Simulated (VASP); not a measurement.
# Driving VASP from ASE on Ag3O, part 2 of 4

Do ASE scripts that read Ag3O from different structure formats give one answer, and do several routes find one equilibrium volume? All runs use PBEsol. Left out of this account: 1 further run (fields: a reference on another mesh). The start is a cell from a database of measured crystal structures.

VASP 6.6.1; PBEsol; plane waves and PAW (Ag, O).

So far. Step 2 (Self-consistent run (PBEsol, through ASE)): The pressure is -2.88 GPa and the largest force 0.152 eV/Å, so the cell is not at a minimum at these settings.

## 3. A single point (PBEsol, through ASE)

The single point through ASE, with the structure read from a CIF with its space group. The mesh changes to 6×6×6, so this is no clean test of the format.

run.py reads:

```python
import numpy as np
from ase.calculators.vasp import Vasp
from ase.io import read
from ase.dft.bandgap import bandgap

atoms = read('Ag3O.cif')

calc = Vasp(
    xc='pbesol',
    pp='PBE',
    prec='Accurate',
    encut=520,
    ediff=1e-06,
    nelm=100,
    ismear=-1,
    sigma=0.05,
    lreal=False,
    algo='Normal',
    nbands=48,
    lasph=True,
    lorbit=11,
    lwave=False,
    lcharg=False,
    kpar=8,
    isif=2,
    pp_version='64',
    setups={'Ag': '', 'O': ''},
    kpts=(6, 6, 6),
    gamma=True,
    txt='vasp.out',
)
atoms.calc = calc

print("energy (eV):", round(atoms.get_potential_energy(), 6))
print("Fermi level (eV):", round(calc.get_fermi_level(), 4))
print("forces (eV/A):")
print(np.round(atoms.get_forces(), 4))
print("stress (GPa, Voigt, tension positive):", np.round(atoms.get_stress() * 160.21766, 3))
gap, p1, p2 = bandgap(calc, direct=False)
print("gap on the mesh (eV):", round(gap, 4))
```

Ag3O.cif reads:

```cif
data_Ag3O
_cell_length_a 5.31800000
_cell_length_b 5.31800000
_cell_length_c 4.95100000
_cell_angle_alpha 90.00000000
_cell_angle_beta 90.00000000
_cell_angle_gamma 120.00000000
_space_group_name_H-M_alt 'P-31m'
_space_group_name_Hall '-P 3 2'
_space_group_IT_number 162
loop_
_space_group_symop_operation_xyz
'x,y,z'
'-x,-y,-z'
'-y,x-y,z'
'y,-x+y,-z'
'-x+y,-x,z'
'x-y,x,-z'
'-y,-x,-z'
'y,x,z'
'-x+y,y,-z'
'x-y,-y,z'
'x,x-y,-z'
'-x,-x+y,z'
loop_
_atom_site_label
_atom_site_type_symbol
_atom_site_symmetry_multiplicity
_atom_site_Wyckoff_symbol
_atom_site_fract_x
_atom_site_fract_y
_atom_site_fract_z
_atom_site_occupancy
Ag1 Ag 6 k 0.3108500001 0.0000000000 0.2228000000 1
O1 O 2 d 0.3333333333 0.6666666667 0.5000000000 1
```

The projector-augmented-wave data sets are Ag and O (PBE family, release 64).

Started as:

```
$ export ASE_VASP_COMMAND="mpirun -np 8 vasp_std"
$ python run.py
```

The program printed:

```text
energy (eV): -30.701533
Fermi level (eV): 6.6391
forces (eV/A):
[[-0.0283  0.     -0.1453]
 [ 0.0283  0.      0.1453]
 [ 0.0141 -0.0245 -0.1453]
 [-0.0141  0.0245  0.1453]
 [ 0.0141  0.0245 -0.1453]
 [-0.0141 -0.0245  0.1453]
 [ 0.      0.     -0.    ]
 [ 0.      0.      0.    ]]
stress (GPa, Voigt, tension positive): [ 2.923  2.923  2.725  0.    -0.     0.   ]
gap on the mesh (eV): 0.0
```

The job ended after 26 s (8 MPI ranks of AMD EPYC 9R45, shared host; peak memory 2.7 GiB; 3.1 min of CPU time).

The INCAR that ASE wrote:

```
ENCUT = 520.000000
SIGMA = 0.050000
EDIFF = 1.00e-06
ALGO = Normal
GGA = PS
PREC = Accurate
ISIF = 2
ISMEAR = -1
KPAR = 8
LORBIT = 11
NBANDS = 48
NELM = 100
LASPH = .TRUE.
LCHARG = .FALSE.
LWAVE = .FALSE.
LREAL = .FALSE.
```

ASE turned this into the KPOINTS:

```
KPOINTS created by Atomic Simulation Environment
0
Gamma
6 6 6
0 0 0
```

vasp.out:

```text
[banner, memory and clock lines left out]
running    8 mpi-ranks, on    1 nodes
 distrk:  each k-point on    1 cores,    8 groups
 distr:  one band on    1 cores,    1 groups

 POSCAR found type information on POSCAR AgO
 POSCAR found :  2 types and       8 ions
 [... a notice as in an earlier step ...]

 [... a notice as in an earlier step ...]

 LDA part: xc-table for (Slater+PW92), standard interpolation
 POSCAR, INCAR and KPOINTS ok, starting setup
 FFT: planning ... GRIDC
 FFT: planning ... GRID_SOFT
 FFT: planning ... GRID
 WAVECAR not read
 entering main loop
       N       E                     dE             d eps       ncg     rms          rms(c)
DAV:   1     0.587622674358E+03    0.58762E+03   -0.40807E+04  3264   0.163E+03
DAV:   2    -0.498406841562E+01   -0.59261E+03   -0.56262E+03  3512   0.384E+02
DAV:   3    -0.358203604332E+02   -0.30836E+02   -0.30297E+02  3664   0.884E+01
DAV:   4    -0.361577562112E+02   -0.33740E+00   -0.33718E+00  3480   0.973E+00
DAV:   5    -0.361598826159E+02   -0.21264E-02   -0.21262E-02  3704   0.752E-01    0.184E+01
DAV:   6    -0.315078970192E+02    0.46520E+01   -0.25058E+01  4544   0.397E+01    0.141E+01
DAV:   7    -0.307582097556E+02    0.74969E+00   -0.41551E+00  3728   0.139E+01    0.848E+00
DAV:   8    -0.307239383047E+02    0.34271E-01   -0.11237E+00  3400   0.481E+00    0.257E+00
DAV:   9    -0.307112964294E+02    0.12642E-01   -0.69412E-02  4768   0.167E+00    0.475E-01
DAV:  10    -0.307096224146E+02    0.16740E-02   -0.18702E-02  3880   0.886E-01    0.205E-01
DAV:  11    -0.307093002807E+02    0.32213E-03   -0.14725E-03  3408   0.200E-01    0.650E-02
DAV:  12    -0.307093030378E+02   -0.27571E-05   -0.20819E-04  3592   0.693E-02    0.249E-02
DAV:  13    -0.307092963007E+02    0.67371E-05   -0.33750E-05  3504   0.296E-02    0.777E-03
DAV:  14    -0.307092964039E+02   -0.10321E-06   -0.29658E-06  2624   0.114E-02
   1 F= -.30709296E+02 E0= -.30701533E+02  d E =-.155260E-01
```

Parts of OUTCAR (step 3):

```text
The static configuration has the point symmetry D_3d.

 Found     34 irreducible k-points:

   k-points           NKPTS =     34   k-points in BZ     NKDIM =     34   number of bands    NBANDS=     48

   NELECT =      78.0000    total number of electrons

 E-fermi :   6.6391

 k-point     1 :       0.0000    0.0000    0.0000
  band No.  band energies     occupation
    ...
     34       5.0187      2.00000
     35       5.0187      2.00000
     36       5.0433      2.00000
     37       5.9169      2.00000
     38       5.9169      2.00000
     39       6.7998      0.07725
     40       8.2989      0.00000
     41      10.9311      0.00000
     42      10.9311      0.00000
     43      11.8271      0.00000
    ...

 k-point     2 :       0.1667    0.0000    0.0000
  band No.  band energies     occupation
    ...
     35       5.0679      2.00000
     36       5.1709      2.00000
     37       5.6173      2.00000
     38       6.0025      1.99999
     39       6.5433      1.74331
     40       8.3290      0.00000
     41       9.8731      0.00000
     42      10.5561      0.00000
     43      10.8914      0.00000
     44      11.6832      0.00000
    ...

  Total       -2.2121163     -2.2121163     -2.0620985     -0.0000000      0.0000000      0.0000000
  in kB      -29.2279472    -29.2279472    -27.2458120     -0.0000000      0.0000000      0.0000000
  external PRESSURE =     -28.5672355 kB  Pullay stress =       0.0000000 kB

 POSITION                                       TOTAL-FORCE (eV/Angst)
 -----------------------------------------------------------------------------------
      1.65310      0.00000      1.10308        -0.028269      0.000000     -0.145292
      3.66490      0.00000      3.84792         0.028269      0.000000      0.145292
     -0.82655      1.43163      1.10308         0.014134     -0.024481     -0.145292
     -1.83245      3.17390      3.84792        -0.014134      0.024481      0.145292
      1.83245      3.17390      1.10308         0.014134      0.024481     -0.145292
      0.82655      1.43163      3.84792        -0.014134     -0.024481      0.145292
     -0.00000      3.07035      2.47550         0.000000      0.000000     -0.000000
      2.65900      1.53517      2.47550         0.000000      0.000000      0.000000
 -----------------------------------------------------------------------------------
    total drift:                                0.000000     -0.000000     -0.000000

  FREE ENERGIE OF THE ION-ELECTRON SYSTEM (eV)
  ---------------------------------------------------
  free  energy   TOTEN  =       -30.7092964039 eV

  energy  without entropy=      -30.6937704213  energy(sigma->0) =      -30.70153341

 total charge
# of ion       s       p       d       tot
------------------------------------------
    1        0.358   0.271   9.176   9.804
    2        0.358   0.271   9.176   9.804
    3        0.358   0.271   9.176   9.804
    4        0.358   0.271   9.176   9.804
    5        0.358   0.271   9.176   9.804
    6        0.358   0.271   9.176   9.804
    7        1.576   3.286   0.000   4.862
    8        1.576   3.286   0.000   4.862
--------------------------------------------------
tot          5.299   8.196  55.055  68.549

[... 5 parts as in an earlier step ...]

[... 7 further parts left out ...]
```

Numbers from this step:

```yaml
irreducible_k_points: 34
energy_at_zero_smearing: -30.70 eV
fermi_energy: 6.639 eV
pressure: -2.857 GPa
```

Force by atom:

```
atom  x (eV/Å)  y (eV/Å)  z (eV/Å)   size
 Ag1    -0.028     0.000    -0.145  0.148
 Ag2     0.028     0.000     0.145  0.148
 Ag3     0.014    -0.024    -0.145  0.148
 Ag4    -0.014     0.024     0.145  0.148
 Ag5     0.014     0.024    -0.145  0.148
 Ag6    -0.014    -0.024     0.145  0.148
  O7     0.000     0.000     0.000  0.000
  O8     0.000     0.000     0.000  0.000
```

The energy lies +1.01 meV an atom from the first script, on another mesh.

(Continued in part 3 of 4.)

[Lines on the potential files, build, host, timing and source positions are cut from VASP's logs without a mark.]

[Logs are printed without paths, hosts, clocks, repeated set-up lines and the standing remarks that a program may print on its own settings, such as how far it seeks lower states.]

[Hosts, paths, dates, database ids (printed as entryN), source tags and the programs' standing remarks are cut or masked in the printed files.]

[A measured line is paired with the nearest computed mode of its activity, which favours agreement.]

[In band tables of VASP the shares of atoms and orbitals are scaled to a sum of 1 inside the atoms' spheres.]
